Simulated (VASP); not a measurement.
MgSe (space group Fm-3m): the measured cell of entry 9008673 of the Crystallography Open Database is

```cif
data_MgSe
_chemical_formula_sum 'Mg1 Se1'
_space_group_name_H-M_alt 'P 1'
_space_group_IT_number 1
_cell_length_a 3.85444
_cell_length_b 3.85444
_cell_length_c 3.85444
_cell_angle_alpha 60.000
_cell_angle_beta 60.000
_cell_angle_gamma 60.000
loop_
_space_group_symop_operation_xyz
  'x, y, z'
loop_
_atom_site_label
_atom_site_type_symbol
_atom_site_fract_x
_atom_site_fract_y
_atom_site_fract_z
_atom_site_occupancy
Mg1 Mg 0.00000 0.00000 0.00000 1
Se1 Se 0.50000 0.50000 0.50000 1
```

Calculation: r2SCAN+rVV10, VASP's PBE PAW potentials (set 64) (plane waves; VASP 6.6.1). Settings: 400 eV cut-off, 9×9×9 Γ-centred mesh, tetrahedra with Blöchl corrections, potentials Mg Se.

The calculation is for a static lattice at zero pressure; the measurement, whose temperature isn't given here, holds thermal and zero-point expansion. The entry's conditions were not checked, so it may have been measured under pressure.

Q: How far does the relaxed conventional cell lie from the measured one?

A: 
```tsv
	measured	computed	difference
a (Å)	5.451	5.447	-0.1 %
V (Å³/atom)	20.25	20.20	-0.2 %
```

The structure comes from a measured MgSe entry (Fm-3m) of the Crystallography Open Database, whose conditions weren't checked. It was relaxed first. Symmetry was kept, so distortions that lower it aren't found.
